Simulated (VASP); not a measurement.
```yaml
crystal:
  lattice:
    - [0.00000, 3.01555, 3.07683]
    - [3.05523, 0.00000, 3.07683]
    - [3.05523, 3.01555, 0.00000]
  atoms:
    - { symbol: Al, position: [0.25000, 0.25000, 0.25000] }
    - { symbol: Al, position: [0.75000, 0.75000, 0.75000] }
    - { symbol: Au, position: [0.99003, 0.00996, 0.00996] }
```

The base run (VASP): PBE GGA, plane waves, VASP's PBE PAW potentials (set 64). Numerical set-up: 400 eV cut-off, 8×8×8 Γ-centred mesh, first-order Methfessel-Paxton smearing of 0.10 eV, potentials Al Au.

The base run took about 20 core-seconds. Times come from single runs on busy shared machines, so they are rough: good to a factor of about 2.

Pressures at a finite cut-off, 400 eV in the base run, hold a Pulay part. The rows that change only ENCUT show how far the pressure moves with the cut-off.

| setting | cost over the base run | electronic steps | bands | pressure (GPa) |
|---|---|---|---|---|
| base run | reference | 13 | 12 | -1.98 |
| ENCUT = 520 | within a factor of 2 | 13 | 12 | -1.98 |
| ENCUT = 520, POTCAR Al_GW Au (PBE.64 set) | within a factor of 2 | 13 | 12 | -2.07 |
| ENCUT = 800 | about 3 times | 13 | 12 | -1.95 |
| ENCUT = 800, POTCAR Al_sv_GW Au (PBE.64 set) | about 10 times | 26 | 20 | -1.99 |

Left out are runs that failed, have no time on record or changed the cell.

The compound is AuAl2 in the fluorite structure. The cell was not relaxed at this level, it is distorted from the ideal structure.
